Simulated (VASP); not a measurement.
OSZICAR of a VASP run on CuSi₆₄:

### OSZICAR
```
       N       E                     dE             d eps       ncg     rms          rms(c)
DAV:   1    -0.386285274116E+03   -0.38629E+03   -0.13055E+01   990   0.200E+01    0.199E+01
DAV:   2    -0.386328298323E+03   -0.43024E-01   -0.16156E+00   948   0.134E+01    0.126E+01
DAV:   3    -0.386360444364E+03   -0.32146E-01   -0.18682E-01   951   0.152E+00    0.747E+00
DAV:   4    -0.386352285221E+03    0.81591E-02   -0.36591E-02   969   0.225E+00    0.434E+00
DAV:   5    -0.386350835902E+03    0.14493E-02   -0.15428E-02  1014   0.882E-01    0.250E+00
DAV:   6    -0.386350133665E+03    0.70224E-03   -0.17955E-03  1050   0.316E-01    0.141E+00
DAV:   7    -0.386349891846E+03    0.24182E-03   -0.50942E-04  1032   0.184E-01    0.802E-01
DAV:   8    -0.386349833741E+03    0.58105E-04   -0.94995E-05   783   0.207E-02    0.453E-01
DAV:   9    -0.386349826507E+03    0.72343E-05   -0.19842E-05   519   0.309E-02
   1 F= -.38634983E+03 E0= -.38634979E+03  d E =-.644473E-04  mag=     1.0000
```

Question: Which electronic solver shows in the log?

Answer: It is blocked Davidson (ALGO = Normal, or the opening steps of other solvers). The INCAR had ALGO = Normal.

Question: How was spin treated?

Answer: Collinear spin (ISPIN = 2): the summary line carries one mag value, 1.00 μB in the cell.

Question: Can the final energy be trusted as converged?

Answer: Self-consistency was reached. It stopped with EDIFF = 1E-5, NELM = 50 (HSE06 screened hybrid, plane waves, VASP's PBE PAW potentials (set 64)). The cell is charged, with a uniform compensating background. The supercell is sampled at Γ alone, which is coarse: total energies, pressure and levels can be off, energies of defects by several tenths of an eV.

The cell is a supercell with a defect, built from Si (diamond): Cu_i (interstitial Cu), charge -2. Interstitial Cu is a donor in silicon, so the added electrons fill conduction states spread over the host instead of a level bound to Cu, and the energy isn't that of a localized -2 defect. The cell's shape comes from a PBE relaxation. The total moment is imposed (NUPDOWN), so this need not be the lowest spin state.
